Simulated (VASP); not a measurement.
Level of theory: PBEsol GGA, VASP's PBE PAW potentials (set 64) (plane waves; VASP).

Input for VASP

POSCAR:
```
MoSe2
1.0
  3.3488723552   0.0000000000   0.0000000000
 -1.6744361776   2.9002084215   0.0000000000
  0.0000000000   0.0000000000   5.9055102951
Mo Se
1 2
Direct
  0.0000000000   0.0000000000   0.0000000000
  0.3333330000   0.6666670000   0.1993573522
  0.3333330000   0.6666670000   0.8006426478
```

### KPOINTS
```
Automatic
0
G
 7 7 4
```

### INCAR
```
SYSTEM = MoSe2
PREC = Accurate
ENCUT = 400
EDIFF = 1E-6
NELM = 100
ALGO = Normal
LREAL = .FALSE.
LASPH = .TRUE.
ISMEAR = 0
SIGMA = 0.05
GGA = PS
LMAXMIX = 4
LWAVE = .FALSE.
LCHARG = .FALSE.
IBRION = 2
ISIF = 3
NSW = 60
EDIFFG = -0.02
```

POTCAR, in this order: Mo_sv Se (PBE.64 set). Program: vasp_std.

The resulting files:

### OUTCAR
```
 ion  position               nearest neighbor table
   1  0.000  0.000  0.000-   2 2.26   3 2.26   2 2.26   3 2.26   2 2.26   3 2.26
   2  0.333  0.667  0.199-   1 2.26   1 2.26   1 2.26   3 2.35
   3  0.333  0.667  0.801-   1 2.26   1 2.26   1 2.26   2 2.35
  LATTYP: Found a hexagonal cell.
 ALAT       =     3.3488723552
 C/A-ratio  =     1.7634324838
 Subroutine PRICEL returns:
 Original cell was already a primitive cell.
 Subroutine GETGRP returns: Found 12 space group operations
The static configuration has the point symmetry D_3h.
The dynamic configuration has the point symmetry D_3h.
 Subroutine INISYM returns: Found 12 space group operations
 Subroutine IBZKPT returns following result:
 Found     24 irreducible k-points:

 Following reciprocal coordinates:
            Coordinates               Weight
  0.000000  0.000000  0.000000      1.000000
  0.142857 -0.000000  0.000000      6.000000
  0.285714  0.000000  0.000000      6.000000
  0.428571 -0.000000  0.000000      6.000000
  0.142857  0.142857  0.000000      6.000000
  0.285714  0.142857  0.000000     12.000000
  0.428571  0.142857  0.000000      6.000000
...
```

File OSZICAR:
```
...
DAV:   7    -0.214858716490E+02    0.18808E-04   -0.34663E-04   846   0.154E-01    0.258E-02
DAV:   8    -0.214858675969E+02    0.40521E-05   -0.25061E-05   959   0.327E-02    0.187E-02
DAV:   9    -0.214858671282E+02    0.46861E-06   -0.50712E-06   858   0.175E-02
  11 F= -.21485867E+02 E0= -.21485867E+02  d E =0.267965E-01
       N       E                     dE             d eps       ncg     rms          rms(c)
DAV:   1    -0.218579542537E+02   -0.37209E+00   -0.84160E+00   843   0.291E+01    0.594E+00
DAV:   2    -0.216765139812E+02    0.18144E+00   -0.32355E+00   859   0.129E+01    0.195E+00
DAV:   3    -0.215486497826E+02    0.12786E+00   -0.84241E-01   848   0.472E+00    0.972E-01
DAV:   4    -0.215371197584E+02    0.11530E-01   -0.63483E-02   840   0.202E+00    0.215E-01
DAV:   5    -0.215369980562E+02    0.12170E-03   -0.44992E-03   995   0.447E-01    0.177E-01
DAV:   6    -0.215370082192E+02   -0.10163E-04   -0.11441E-03   874   0.184E-01    0.454E-02
DAV:   7    -0.215370111201E+02   -0.29009E-05   -0.67463E-05   820   0.561E-02    0.247E-02
DAV:   8    -0.215370084580E+02    0.26622E-05   -0.22627E-05  1008   0.252E-02    0.385E-03
DAV:   9    -0.215370088865E+02   -0.42857E-06   -0.13453E-06   474   0.700E-03
  12 F= -.21537009E+02 E0= -.21537009E+02  d E =-.243452E-01
       N       E                     dE             d eps       ncg     rms          rms(c)
DAV:   1    -0.215370721701E+02   -0.63712E-04   -0.16851E-03   843   0.408E-01    0.886E-02
DAV:   2    -0.215370317021E+02    0.40468E-04   -0.55786E-04   851   0.171E-01    0.258E-02
DAV:   3    -0.215370112512E+02    0.20451E-04   -0.15540E-04   864   0.639E-02    0.131E-02
DAV:   4    -0.215370085683E+02    0.26829E-05   -0.14477E-05   856   0.305E-02    0.404E-03
DAV:   5    -0.215370088353E+02   -0.26695E-06   -0.70186E-07   466   0.669E-03
  13 F= -.21537009E+02 E0= -.21537009E+02  d E =-.243452E-01
       N       E                     dE             d eps       ncg     rms          rms(c)
DAV:   1    -0.215534102823E+02   -0.16402E-01   -0.45443E-01   816   0.547E+00    0.764E-01
DAV:   2    -0.215473905149E+02    0.60198E-02   -0.14899E-01   848   0.248E+00    0.509E-01
DAV:   3    -0.215422856012E+02    0.51049E-02   -0.26249E-02   840   0.903E-01    0.137E-01
DAV:   4    -0.215418802364E+02    0.40536E-03   -0.27363E-03   816   0.355E-01    0.685E-02
DAV:   5    -0.215418928798E+02   -0.12643E-04   -0.13573E-04   931   0.666E-02    0.462E-02
DAV:   6    -0.215418848273E+02    0.80525E-05   -0.53525E-05   921   0.387E-02    0.588E-03
DAV:   7    -0.215418850829E+02   -0.25560E-06   -0.30477E-06   803   0.110E-02
  14 F= -.21541885E+02 E0= -.21541885E+02  d E =-.487625E-02
       N       E                     dE             d eps       ncg     rms          rms(c)
DAV:   1    -0.216559318099E+02   -0.11405E+00   -0.40468E+00   816   0.163E+01    0.228E+00
DAV:   2    -0.216044756159E+02    0.51456E-01   -0.13969E+00   856   0.758E+00    0.154E+00
DAV:   3    -0.215564859517E+02    0.47990E-01   -0.23849E-01   848   0.273E+00    0.412E-01
DAV:   4    -0.215528331073E+02    0.36528E-02   -0.24222E-02   816   0.101E+00    0.191E-01
DAV:   5    -0.215529006076E+02   -0.67500E-04   -0.19171E-03   897   0.247E-01    0.145E-01
DAV:   6    -0.215528347492E+02    0.65858E-04   -0.61055E-04   904   0.134E-01    0.183E-02
DAV:   7    -0.215528386202E+02   -0.38711E-05   -0.29696E-05   823   0.349E-02    0.795E-03
DAV:   8    -0.215528399646E+02   -0.13443E-05   -0.23757E-06   859   0.961E-03    0.323E-03
DAV:   9    -0.215528403184E+02   -0.35382E-06   -0.10242E-06   557   0.551E-03
  15 F= -.21552840E+02 E0= -.21552840E+02  d E =-.158315E-01
       N       E                     dE             d eps       ncg     rms          rms(c)
DAV:   1    -0.219655326468E+02   -0.41269E+00   -0.15806E+01   816   0.322E+01    0.452E+00
DAV:   2    -0.217767996425E+02    0.18873E+00   -0.58052E+00   872   0.154E+01    0.309E+00
DAV:   3    -0.215778116495E+02    0.19899E+00   -0.94711E-01   856   0.545E+00    0.835E-01
DAV:   4    -0.215631127611E+02    0.14699E-01   -0.98021E-02   824   0.188E+00    0.347E-01
DAV:   5    -0.215627061463E+02    0.40661E-03   -0.12781E-02   895   0.650E-01    0.292E-01
DAV:   6    -0.215624951591E+02    0.21099E-03   -0.27086E-03   882   0.295E-01    0.428E-02
DAV:   7    -0.215625319103E+02   -0.36751E-04   -0.13102E-04   831   0.702E-02    0.169E-02
DAV:   8    -0.215625423993E+02   -0.10489E-04   -0.11542E-05  1012   0.210E-02    0.658E-03
DAV:   9    -0.215625464643E+02   -0.40649E-05   -0.86553E-06   818   0.148E-02    0.408E-03
DAV:  10    -0.215625467730E+02   -0.30869E-06   -0.73703E-07   628   0.513E-03
  16 F= -.21562547E+02 E0= -.21562547E+02  d E =-.255379E-01
       N       E                     dE             d eps       ncg     rms          rms(c)
DAV:   1    -0.215991331733E+02   -0.36587E-01   -0.14410E+00   817   0.962E+00    0.134E+00
DAV:   2    -0.215797668494E+02    0.19366E-01   -0.46194E-01   865   0.437E+00    0.893E-01
DAV:   3    -0.215644555909E+02    0.15311E-01   -0.77584E-02   848   0.156E+00    0.247E-01
DAV:   4    -0.215631297385E+02    0.13259E-02   -0.84823E-03   816   0.605E-01    0.121E-01
DAV:   5    -0.215631747260E+02   -0.44987E-04   -0.48550E-04   961   0.124E-01    0.843E-02
DAV:   6    -0.215631543079E+02    0.20418E-04   -0.20810E-04   930   0.770E-02    0.102E-02
DAV:   7    -0.215631566399E+02   -0.23321E-05   -0.11050E-05   824   0.208E-02    0.489E-03
DAV:   8    -0.215631577885E+02   -0.11486E-05   -0.11062E-06   754   0.640E-03    0.209E-03
DAV:   9    -0.215631580431E+02   -0.25463E-06   -0.63827E-07   530   0.416E-03
  17 F= -.21563158E+02 E0= -.21563158E+02  d E =-.261492E-01
       N       E                     dE             d eps       ncg     rms          rms(c)
DAV:   1    -0.220363476213E+02   -0.47319E+00   -0.10712E+01   850   0.319E+01    0.599E+00
DAV:   2    -0.218285416273E+02    0.20781E+00   -0.69553E+00   866   0.171E+01    0.303E+00
DAV:   3    -0.215477068904E+02    0.28083E+00   -0.15280E+00   848   0.635E+00    0.874E-01
DAV:   4    -0.215348887106E+02    0.12818E-01   -0.93638E-02   848   0.205E+00    0.266E-01
DAV:   5    -0.215334794977E+02    0.14092E-02   -0.12693E-02   858   0.676E-01    0.197E-01
DAV:   6    -0.215335680808E+02   -0.88583E-04   -0.19279E-03   876   0.249E-01    0.543E-02
DAV:   7    -0.215336203335E+02   -0.52253E-04   -0.93111E-05   873   0.590E-02    0.227E-02
DAV:   8    -0.215336273808E+02   -0.70473E-05   -0.24673E-05  1019   0.246E-02    0.721E-03
DAV:   9    -0.215336300462E+02   -0.26654E-05   -0.71956E-06   869   0.143E-02    0.532E-03
DAV:  10    -0.215336312497E+02   -0.12034E-05   -0.55459E-07   667   0.368E-03    0.305E-03
DAV:  11    -0.215336318413E+02   -0.59159E-06   -0.82580E-07   673   0.427E-03
  18 F= -.21533632E+02 E0= -.21533632E+02  d E =0.295262E-01
       N       E                     dE             d eps       ncg     rms          rms(c)
DAV:   1    -0.219036989909E+02   -0.37007E+00   -0.76253E+00   915   0.269E+01    0.573E+00
DAV:   2    -0.216867523612E+02    0.21695E+00   -0.32593E+00   833   0.122E+01    0.214E+00
DAV:   3    -0.215768957441E+02    0.10986E+00   -0.77718E-01   865   0.466E+00    0.755E-01
DAV:   4    -0.215640570809E+02    0.12839E-01   -0.74668E-02   857   0.206E+00    0.338E-01
DAV:   5    -0.215638890644E+02    0.16802E-03   -0.44071E-03   996   0.507E-01    0.280E-01
DAV:   6    -0.215639684465E+02   -0.79382E-04   -0.10601E-03   930   0.185E-01    0.285E-02
DAV:   7    -0.215639752695E+02   -0.68230E-05   -0.15168E-04   869   0.923E-02    0.158E-02
DAV:   8    -0.215639798837E+02   -0.46142E-05   -0.13814E-05   894   0.254E-02    0.652E-03
DAV:   9    -0.215639814626E+02   -0.15789E-05   -0.55750E-06  1000   0.184E-02    0.715E-03
DAV:  10    -0.215639814949E+02   -0.32312E-07   -0.46577E-07   489   0.507E-03
  19 F= -.21563981E+02 E0= -.21563981E+02  d E =-.823452E-03
```

File OUTCAR:
```
------------------------ aborting loop because EDIFF is reached ----------------------------------------
  FORCE on cell =-STRESS in cart. coord.  units (eV):
  Direction    XX          YY          ZZ          XY          YZ          ZX
  --------------------------------------------------------------------------------------
  Total       -0.0390367     -0.0390367      0.0074386      0.0000000     -0.0000000      0.0000000
  in kB       -0.9316333     -0.9316332      0.1775267      0.0000000     -0.0000000      0.0000000
  external PRESSURE =      -0.5619133 kB  Pullay stress =       0.0000000 kB
  volume of cell :       67.13
      direct lattice vectors                 reciprocal lattice vectors
     3.268857628  0.000000000  0.000000000     0.305917269  0.176621424 -0.000000000
    -1.634428814  2.830913646 -0.000000000    -0.000000000  0.353242848 -0.000000000
    -0.000000000  0.000000000  7.254646329    -0.000000000  0.000000000  0.137842695
 POSITION                                       TOTAL-FORCE (eV/Angst)
 -----------------------------------------------------------------------------------
      3.26886      0.00000      0.00000        -0.000000      0.000000      0.000000
     -0.00000      1.88728      1.66561         0.000000     -0.000000     -0.010206
     -0.00000      1.88728      5.58903         0.000000      0.000000      0.010206
 -----------------------------------------------------------------------------------
    total drift:                                0.001053     -0.000610     -0.000000
  FREE ENERGIE OF THE ION-ELECTRON SYSTEM (eV)
  ---------------------------------------------------
  free  energy   TOTEN  =       -21.5639814949 eV

  energy  without entropy=      -21.5639814949  energy(sigma->0) =      -21.56398149

 reached required accuracy - stopping structural energy minimisation
```
(Selected blocks of OUTCAR.)

### CONTCAR
```
MoSe2
   1.00000000000000
     3.2688576282420350    0.0000000000000000    0.0000000000000000
    -1.6344288141210175    2.8309136461124669   -0.0000000000000000
    -0.0000000000000000    0.0000000000000000    7.2546463286973992
  Mo              Se
     1     2
Direct
     1.0000000000000000    0.0000000000000000    0.0000000000000000
     0.3333330000000032    0.6666669999999968    0.2295927397994374
     0.3333330000000032    0.6666669999999968    0.7704072602005625
```

Energy and stress use the plane-wave basis of the starting cell. Without a dispersion term in the relaxation, distances and binding between the weakly bound layers, chains or molecules are unreliable, and so is what depends on them.

The structure comes from a computed database's MoSe2 entry (P-6m2); how it stands against other phases isn't given here. This run relaxes it. Symmetry was kept, so distortions that lower it aren't found. The start is the result of an earlier pass.
